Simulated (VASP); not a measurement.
# BHF₂: convergence, self-consistent run

BHF₂, molecule in box, 4 atoms in the cell. AM05; PAW potentials F, B, H (PBE set). VASP 6.6.1.

Wanted: energy within 1 meV/atom.

What the run is for: comparing ways to reach the ground state; Accuracy asked: standard.

POSCAR:
```
BHF2
1.0
   12.0000000000      0.0000000000      0.0000000000
    0.0000000000     11.0000000000      0.0000000000
    0.0000000000      0.0000000000     11.0000000000
F B H
2 1 1
Direct
    0.5948208300      0.5628045500      0.4548863600
    0.4073458300      0.5693318200      0.4478863600
    0.4984708300      0.5184500000      0.4900772700
    0.4938791700      0.4344863600      0.5582954500
```

## Way to the ground state (with a PBE run first, the time holds both)

| Way to the ground state (with a PBE run first, the time holds both) | Energy less reference (meV/atom) | Time (s) |
|---|---|---|
| plain run (ALGO Normal) | crashed | 209 |
| PBE orbitals, then all bands at once (ALGO All, ISEARCH 1) | 0.0 | 807 |
| PBE orbitals, then ALGO Normal | crashed | 271 |
| ALGO Fast | no result | 616 |
| all bands at once from scratch | 0.0 | 815 |
| PBE orbitals, then damped steps (TIME 0.2) | 0.0 | 471 |
| PBE orbitals, then damped steps (TIME 0.5) | no result | 879 |

Chosen: PBE orbitals, then damped steps (TIME 0.2), the fastest of those that stay within the tolerance.

VASP's message at the runs that stop: ERROR FEXCP: supplied Exchange-correletion table is too small, maximal index : 4021.

VASP's message at the runs that stop: ERROR FEXCP: supplied Exchange-correletion table is too small, maximal index : 4158.

## The input

INCAR.step1:
```
ISMEAR = 0 ; SIGMA = 0.03
LWAVE = T ; LCHARG = T
ISIF = 0 ; NELM = 100
ALGO = Normal ; PREC = Accurate
LASPH = T ; LREAL = F
EDIFF = 1E-5 ; GGA_COMPAT = F
ENCUT = 520 ; EFERMI = MIDGAP
NELMDL = -8 ; GGA = PE
```

INCAR.step2:
```
GGA = AM ; ISMEAR = 0
SIGMA = 0.03 ; LWAVE = F
LCHARG = F ; ISIF = 0
NELM = 100 ; ALGO = Damped
PREC = Accurate ; LASPH = T
LREAL = F ; EDIFF = 1E-6
GGA_COMPAT = F ; ENCUT = 520
EFERMI = MIDGAP ; NELMDL = -8
ISTART = 1 ; TIME = 0.2
```

KPOINTS:
```
k-points
0
Gamma
  1 1 1
```

Commands (each step's output is kept before the next begins):
```
cat potpaw_PBE.64/F/POTCAR potpaw_PBE.64/B/POTCAR potpaw_PBE.64/H/POTCAR > POTCAR
cp INCAR.step1 INCAR
mpirun -np 1 vasp_gam > vasp.out
cp INCAR.step2 INCAR
mpirun -np 1 vasp_gam > vasp.out
```

The chosen input took VASP 6.6.1 471 s on 1 core (Intel Xeon Platinum 8488C (Sapphire Rapids)), a shared host.
